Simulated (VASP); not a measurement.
# TiAs (F-43m) in VASP: further runs, part 2 of 2

VASP 6.6.1. The steps go on from the part before.

## Step 3: Single point, PBEsol (23.14 Å³/atom)

This run uses another cell than the first one, of 23.14 Å³/atom.

INCAR reads:

```
SYSTEM = TiAs
  PREC = Accurate
  ENCUT = 520
  EDIFF = 1E-6
  ISMEAR = 0
  SIGMA = 0.05
  LREAL = .False.
  LASPH = .True.
  NELM = 80
  ALGO = Normal
  ISIF = 2
  LWAVE = .False.
  LCHARG = .False.
  GGA = PS
  NBANDS = 16
```

KPOINTS reads:

```
Automatic mesh
0
Gamma
  10 10 10
  0 0 0
```

POSCAR reads:

```
TiAs
1.0
    0.0000000000      2.8497443973      2.8497443973
    2.8497443973      0.0000000000      2.8497443973
    2.8497443973      2.8497443973      0.0000000000
Ti As
1 1
Direct
    0.0000000000      0.0000000000      0.0000000000
    0.2500000000      0.2500000000      0.2500000000
```

Potentials or basis: VASP PAW PBE potentials, release 64 (Ti_sv, As).

The run is started by

```console
cat potpaw_PBE.64/Ti_sv/POTCAR potpaw_PBE.64/As/POTCAR > POTCAR
mpirun -np 1 vasp_std > vasp.out
```

Wall time 68 s (1 thread of AMD EPYC 7R13, shared host); peak memory 0.16 GiB.

Results (log left out):

```yaml
Free_energy: -13.9117 eV
Pressure: -0.2 GPa
Band_gap_on_the_k_mesh: zero (an odd number of electrons rules out a gap without spin polarisation)
```

Levels at points of the mesh, in eV from the Fermi level:
```
           k point  band 6  band 7  band 8  band 9  band 10  band 11
(0.00, 0.00, 0.00)   -2.53   -2.53   -2.53    0.41     0.41     2.97
(0.50, 0.00, 0.00)   -4.21   -2.26   -2.26    0.62     0.62     0.77
(0.50, 0.50, 0.00)   -4.28   -1.80   -1.80   -0.61     0.89     0.93
```

Caveat: the PAW data sets were made with another functional, which shifts forces and pressure a little.

## Step 4: Single point, PBEsol (22.99 Å³/atom)

This run uses another cell than the first one, of 22.99 Å³/atom.

INCAR reads:

```
SYSTEM = TiAs
PREC     = Accurate       ! precision mode
ENCUT    = 520            ! plane-wave cutoff, eV
EDIFF    = 1E-7           ! SCF threshold, eV
ISMEAR   = 0              ! smearing method
SIGMA    = 0.05           ! smearing width, eV
LREAL    = .FALSE.        ! projectors in reciprocal space
LASPH    = .TRUE.         ! aspherical terms in the spheres
NELM     = 60             ! most SCF steps
ALGO     = Normal         ! electronic algorithm
ISIF     = 2              ! what is computed and relaxed
LWAVE    = .FALSE.        ! write WAVECAR
LCHARG   = .TRUE.         ! write CHGCAR
GGA      = PS             ! functional
LELF     = .TRUE.         ! ELF
LVHAR    = .TRUE.       
NBANDS   = 16             ! bands
```

KPOINTS reads:

```
Automatic mesh
0
G
  10 10 10
  0 0 0
```

POSCAR reads:

```
TiAs
1.0
    0.0000000000      2.8436294474      2.8436294474
    2.8436294474      0.0000000000      2.8436294474
    2.8436294474      2.8436294474      0.0000000000
Ti As
1 1
Direct
    0.0000000000      0.0000000000      0.0000000000
    0.2500000000      0.2500000000      0.2500000000
```

The run is started by

```console
cat potpaw_PBE.64/Ti_sv/POTCAR potpaw_PBE.64/As/POTCAR > POTCAR
mpirun -np 1 vasp_std > vasp.out
```

Run time: 79 s. Hardware: 1 thread of AMD EPYC 7R13, shared host; peak memory 0.16 GiB.

It converged, with:

```yaml
Free_energy: -13.9117 eV
Pressure: 0.2 GPa
Band_gap_on_the_k_mesh: zero (an odd number of electrons rules out a gap without spin polarisation)
```

Levels at points of the mesh, in eV from the Fermi level:
```tsv
k point	band 5	band 6	band 7	band 8	band 9	band 10	band 11	band 12
(0.00, 0.00, 0.00)	-11.58	-2.54	-2.54	-2.54	0.41	0.41	3.01	4.82
(0.50, 0.00, 0.00)	-10.58	-4.22	-2.27	-2.27	0.63	0.63	0.78	2.97
(0.50, 0.50, 0.00)	-10.25	-4.30	-1.80	-1.80	-0.62	0.89	0.95	1.30
```

Caveat: the PAW data sets were made with another functional, which shifts forces and pressure a little.

## Step 5: Single point, PBEsol

This run uses another cell than the first one, of 22.99 Å³/atom.

INCAR reads:

```
PREC = Accurate ; ENCUT = 520
EDIFF = 1E-6 ; ISMEAR = 0
SIGMA = 0.05 ; LREAL = F
LASPH = T ; NELM = 80
ALGO = Normal ; ISIF = 2
LWAVE = F ; LCHARG = F
GGA = PS ; NBANDS = 16
```

KPOINTS reads:

```
Automatic mesh
0
Gamma
  10 10 10
```

POSCAR is that of step 4.

Potentials or basis: VASP PAW PBE potentials, release 64 (Ti_sv, As).

The run is started by

```console
cat potpaw_PBE.64/Ti_sv/POTCAR potpaw_PBE.64/As/POTCAR > POTCAR
mpirun -np 1 vasp_std > vasp.out
```

OUTCAR:

```text
PREC = Accurate
   ENCUT = 520
   EDIFF = 1E-6
   ISMEAR = 0
   LREAL = F
   LASPH = T
   NELM = 80
   ISIF = 2
   GGA = PS

 ion  position               nearest neighbor table
   1  0.000  0.000  0.000-   2 2.46   2 2.46   2 2.46   2 2.46
   2  0.250  0.250  0.250-   1 2.46   1 2.46   1 2.46   1 2.46

  LATTYP: Found a face centered cubic cell.
 ALAT       =     5.6872588948

  Lattice vectors:

 A1 = (   0.0000000000,   2.8436294474,   2.8436294474)
[... 643 lines left out ...]
------------------------ aborting loop because EDIFF is reached ----------------------------------------

  FORCE on cell =-STRESS in cart. coord.  units (eV):
  Direction    XX          YY          ZZ          XY          YZ          ZX
  --------------------------------------------------------------------------------------
  -------------------------------------------------------------------------------------
  Total        0.0785070      0.0785070      0.0785070      0.0000000      0.0000000      0.0000000
  in kB        2.7350780      2.7350780      2.7350780      0.0000000      0.0000000      0.0000000
  external PRESSURE =       2.7350780 kB  Pullay stress =       0.0000000 kB

 VOLUME and BASIS-vectors are now :
 -----------------------------------------------------------------------------
  energy-cutoff  :      520.00
  volume of cell :       45.99
      direct lattice vectors                 reciprocal lattice vectors
     0.000000000  2.843629447  2.843629447    -0.175831630  0.175831630  0.175831630
     2.843629447  0.000000000  2.843629447     0.175831630 -0.175831630  0.175831630
     2.843629447  2.843629447  0.000000000     0.175831630  0.175831630 -0.175831630

 POSITION                                       TOTAL-FORCE (eV/Angst)
 -----------------------------------------------------------------------------------
      0.00000      0.00000      0.00000        -0.000000      0.000000     -0.000000
      1.42181      1.42181      1.42181         0.000000      0.000000      0.000000
 -----------------------------------------------------------------------------------
    total drift:                                0.000000      0.000000      0.000000

  FREE ENERGIE OF THE ION-ELECTRON SYSTEM (eV)
  ---------------------------------------------------
  free  energy   TOTEN  =       -13.9116757144 eV

  energy  without entropy=      -13.9096118257  energy(sigma->0) =      -13.91064377
```

stdout:

```text
POSCAR found type information on POSCAR TiAs
 POSCAR found :  2 types and       2 ions
 scaLAPACK will be used
 -----------------------------------------------------------------------------
|                                                                             |
|                                                                             |
|     You enforced a specific xc type in the INCAR file but a different       |
|     I HOPE YOU KNOW WHAT YOU ARE DOING!                                     |
|                                                                             |
 -----------------------------------------------------------------------------

 LDA part: xc-table for (Slater+PW92), standard interpolation
 POSCAR, INCAR and KPOINTS ok, starting setup
 FFT: planning ... GRIDC
 FFT: planning ... GRID_SOFT
 FFT: planning ... GRID
 WAVECAR not read
 entering main loop
```

It took 63 s on 1 thread of AMD EPYC 7R13, shared host; peak memory 0.16 GiB.

What came out:

```yaml
Free_energy: -13.9117 eV
Pressure: 0.3 GPa
Band_gap_on_the_k_mesh: zero (an odd number of electrons rules out a gap without spin polarisation)
```

Caveat: the PAW data sets were made with another functional, which shifts forces and pressure a little.

## Step 6: Summary

```tsv
cell	gap on the mesh (eV)	pressure (GPa)
a = 3.995 Å, angles 60.0°, 2 atoms	none	2.0
a = 4.030 Å, angles 60.0°, 2 atoms	none	-0.2
a = 4.021 Å, angles 60.0°, 2 atoms	none	0.3
```

Alike in all rows: task single point; level PBEsol; potentials or basis VASP PAW PBE potentials, release 64 (Ti_sv, As); no spin polarisation; k mesh 10 × 10 × 10; cutoff (eV) 520; smearing gaussian 0.05 eV.

Caveats: the PAW data sets were made with another functional, which shifts forces and pressure a little.

Absolute energies hang on the potentials; compare differences alone.
